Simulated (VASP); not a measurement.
A convergence study with VASP on MnAs (NiAs type): one setting is varied, all else stays as given below, so the limit is that of these other settings.

```xyz
4
Lattice="1.8600 -3.2216 0.0000 1.8600 3.2216 0.0000 0.0000 0.0000 5.7000" Properties=species:S:1:pos:R:3 pbc="T T T"
Mn     0.0000     0.0000     2.8500
Mn     0.0000     0.0000     0.0000
As     1.8600     1.0739     1.4250
As     1.8600    -1.0739     4.2750
```
Starting moments (μB, in the order of the record's atoms Mn Mn As As): 3.6 3.6 0.0 0.0.

Method: PBE GGA, VASP's PBE PAW potentials (set 64) (plane waves; VASP). The tightest run used: 550 eV cut-off, 19×19×10 Γ-centred mesh, first-order Methfessel-Paxton smearing of 0.10 eV, potentials Mn_pv As.

The moments were started parallel, and other spin orders were not tried in this run.

The reference is 19×19×10 mesh, which took about 10 core-minutes. Costs are core time on shared hosts, one run each; read them as rough ratios.

**Question.** Of the settings 1×1×1 mesh; 2×2×1 mesh; 3×3×2 mesh; 4×4×2 mesh; 5×5×3 mesh; 6×6×3 mesh; 7×7×4 mesh; 8×8×4 mesh; 9×9×5 mesh; 10×10×5 mesh; 11×11×6 mesh; 12×12×7 mesh; 13×13×7 mesh; 14×14×8 mesh; 15×15×8 mesh; 16×16×9 mesh; 17×17×9 mesh; 18×18×10 mesh; 19×19×10 mesh, which is the lowest that keeps the difference from the reference in E (eV/atom) within 0.001 from there on, and what does it cost?

**Answer.** 12×12×7 mesh; its cost over the reference is about 1/3.
```json
[
 {"setting": "1×1×1 mesh", "difference in E (eV/atom)": "2.4987", "cost over the reference": "about 1/20"},
 {"setting": "2×2×1 mesh", "difference in E (eV/atom)": "0.0678", "cost over the reference": "about 1/20"},
 {"setting": "3×3×2 mesh", "difference in E (eV/atom)": "0.0213", "cost over the reference": "about 1/10"},
 {"setting": "4×4×2 mesh", "difference in E (eV/atom)": "0.0033", "cost over the reference": "about 1/20"},
 {"setting": "5×5×3 mesh", "difference in E (eV/atom)": "0.0067", "cost over the reference": "about 1/10"},
 {"setting": "6×6×3 mesh", "difference in E (eV/atom)": "0.0147", "cost over the reference": "about 1/9"},
 {"setting": "7×7×4 mesh", "difference in E (eV/atom)": "0.0023", "cost over the reference": "about 1/7"},
 {"setting": "8×8×4 mesh", "difference in E (eV/atom)": "0.0010", "cost over the reference": "about 1/5"},
 {"setting": "9×9×5 mesh", "difference in E (eV/atom)": "0.0008", "cost over the reference": "about 1/4"},
 {"setting": "10×10×5 mesh", "difference in E (eV/atom)": "0.0002", "cost over the reference": "about 1/7"},
 {"setting": "11×11×6 mesh", "difference in E (eV/atom)": "0.0012", "cost over the reference": "about 1/3"},
 {"setting": "12×12×7 mesh", "difference in E (eV/atom)": "0.0000", "cost over the reference": "about 1/3"},
 {"setting": "13×13×7 mesh", "difference in E (eV/atom)": "0.0003", "cost over the reference": "about 1/2"},
 {"setting": "14×14×8 mesh", "difference in E (eV/atom)": "0.0006", "cost over the reference": "within a factor of 2"},
 {"setting": "15×15×8 mesh", "difference in E (eV/atom)": "0.0008", "cost over the reference": "within a factor of 2"},
 {"setting": "16×16×9 mesh", "difference in E (eV/atom)": "0.0002", "cost over the reference": "within a factor of 2"},
 {"setting": "17×17×9 mesh", "difference in E (eV/atom)": "0.0002", "cost over the reference": "within a factor of 2"},
 {"setting": "18×18×10 mesh", "difference in E (eV/atom)": "0.0001", "cost over the reference": "within a factor of 2"},
 {"setting": "19×19×10 mesh", "difference in E (eV/atom)": "0.0000", "cost over the reference": "reference"}
]
```

Left out are rungs that failed or repeat a setting and relaxations that didn't move; long series are thinned to 24 rows.

The compound is MnAs in the NiAs type structure. The cell was not relaxed at this level.
